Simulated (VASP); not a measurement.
OSZICAR of a VASP run on Sc (space group Fm-3m):

File OSZICAR:
```
       N       E                     dE             d eps       ncg     rms          rms(c)
DAV:   1     0.550133695359E+02    0.55013E+02   -0.48750E+03  1528   0.101E+03
DAV:   2    -0.126454689472E+02   -0.67659E+02   -0.67107E+02  1532   0.322E+02
DAV:   3    -0.140930395072E+02   -0.14476E+01   -0.13913E+01  2326   0.555E+01
DAV:   4    -0.141103002087E+02   -0.17261E-01   -0.15978E-01  2274   0.432E+00
DAV:   5    -0.141104136626E+02   -0.11345E-03   -0.11315E-03  2355   0.294E-01    0.748E+00
DAV:   6    -0.107636699369E+02    0.33467E+01   -0.46650E+00  1802   0.397E+01    0.122E+00
DAV:   7    -0.110893312382E+02   -0.32566E+00   -0.17567E-01  1738   0.820E+00    0.106E+00
DAV:   8    -0.106980859736E+02    0.39125E+00   -0.77600E-01  2050   0.137E+01    0.130E+00
DAV:   9    -0.108954907749E+02   -0.19740E+00   -0.16748E-01  2114   0.443E+00    0.715E-01
DAV:  10    -0.109645331539E+02   -0.69042E-01   -0.28014E-02  1752   0.137E+00    0.521E-01
DAV:  11    -0.110070553947E+02   -0.42522E-01   -0.26213E-02  2197   0.253E+00    0.111E-01
DAV:  12    -0.109996607849E+02    0.73946E-02   -0.72612E-03  2270   0.119E+00    0.143E-01
DAV:  13    -0.109993629326E+02    0.29785E-03   -0.38967E-03  2252   0.910E-01    0.737E-02
DAV:  14    -0.109981806159E+02    0.11823E-02   -0.57325E-04  2267   0.368E-01    0.531E-02
DAV:  15    -0.109981069146E+02    0.73701E-04   -0.48448E-05  1649   0.827E-02    0.584E-02
DAV:  16    -0.109980622472E+02    0.44667E-04   -0.18375E-04  2266   0.193E-01    0.267E-02
DAV:  17    -0.109980165840E+02    0.45663E-04   -0.77896E-05  2288   0.128E-01    0.909E-03
DAV:  18    -0.109980237773E+02   -0.71933E-05   -0.25138E-06  1607   0.225E-02    0.617E-03
DAV:  19    -0.109980143174E+02    0.94599E-05   -0.40009E-06  2331   0.305E-02    0.236E-03
DAV:  20    -0.109980177510E+02   -0.34336E-05   -0.42347E-07   824   0.101E-02    0.941E-04
DAV:  21    -0.109980176666E+02    0.84453E-07   -0.55400E-08   798   0.364E-03
   1 F= -.10998018E+02 E0= -.10998015E+02  d E =-.109980E+02
       N       E                     dE             d eps       ncg     rms          rms(c)
DAV:   1    -0.119974059234E+02   -0.99939E+00   -0.29064E+01  1840   0.965E+01    0.657E+00
DAV:   2    -0.110104583099E+02    0.98695E+00   -0.38676E+00  2208   0.293E+01    0.152E+00
DAV:   3    -0.110211411542E+02   -0.10683E-01   -0.14883E-01  2283   0.510E+00    0.637E-01
DAV:   4    -0.109559674009E+02    0.65174E-01   -0.10880E-01  1629   0.359E+00    0.220E-01
DAV:   5    -0.110206307204E+02   -0.64663E-01   -0.56736E-02  1643   0.284E+00    0.395E-02
DAV:   6    -0.110207556985E+02   -0.12498E-03   -0.80320E-04  1850   0.385E-01    0.290E-02
DAV:   7    -0.110205701053E+02    0.18559E-03   -0.58474E-04  2120   0.382E-01    0.338E-02
DAV:   8    -0.110207670340E+02   -0.19693E-03   -0.45836E-04  1804   0.333E-01    0.352E-03
DAV:   9    -0.110207556055E+02    0.11428E-04   -0.52288E-06  2097   0.333E-02    0.302E-03
DAV:  10    -0.110207647680E+02   -0.91625E-05   -0.23015E-06  1480   0.173E-02    0.145E-03
DAV:  11    -0.110207552524E+02    0.95156E-05   -0.15810E-06   952   0.166E-02    0.736E-04
DAV:  12    -0.110207561644E+02   -0.91200E-06   -0.15490E-07   768   0.733E-03
   2 F= -.11020756E+02 E0= -.11020963E+02  d E =-.227385E-01
       N       E                     dE             d eps       ncg     rms          rms(c)
DAV:   1    -0.110514583145E+02   -0.30703E-01   -0.89214E-01  1600   0.167E+01    0.116E+00
DAV:   2    -0.110228524463E+02    0.28606E-01   -0.81539E-02  2198   0.470E+00    0.332E-01
DAV:   3    -0.110217513001E+02    0.11011E-02   -0.89795E-03  2251   0.132E+00    0.126E-01
DAV:   4    -0.110208996178E+02    0.85168E-03   -0.20904E-03  1619   0.451E-01    0.387E-02
DAV:   5    -0.110218106600E+02   -0.91104E-03   -0.94695E-04  1687   0.391E-01    0.128E-02
DAV:   6    -0.110218184931E+02   -0.78331E-05   -0.10234E-04  1885   0.153E-01    0.290E-03
DAV:   7    -0.110218314887E+02   -0.12996E-04   -0.16501E-05  1609   0.549E-02    0.173E-03
DAV:   8    -0.110218293351E+02    0.21536E-05   -0.12879E-06  1336   0.166E-02    0.370E-04
DAV:   9    -0.110218311180E+02   -0.17829E-05   -0.96151E-08   768   0.549E-03    0.222E-04
DAV:  10    -0.110218306844E+02    0.43363E-06   -0.34374E-08   767   0.324E-03
   3 F= -.11021831E+02 E0= -.11022058E+02  d E =-.238130E-01
```

Task: Which electronic solver shows in the log?

Result: It is blocked Davidson (ALGO = Normal, or the opening steps of other solvers). The INCAR had ALGO = Normal.

Task: Can the final energy be trusted as converged?

Result: The calculation finished and met its thresholds. It stopped with EDIFF = 1E-6, NELM = 100, NSW = 60 and EDIFFG = -0.01 after 3 ionic steps (r2SCAN+rVV10, plane waves, VASP's PBE PAW potentials (set 64)). Energy and stress use the plane-wave basis of the starting cell.

The structure comes from a measured Sc entry (Fm-3m) of the Crystallography Open Database, whose conditions weren't checked. This run relaxes it. Symmetry was kept, so distortions that lower it aren't found.
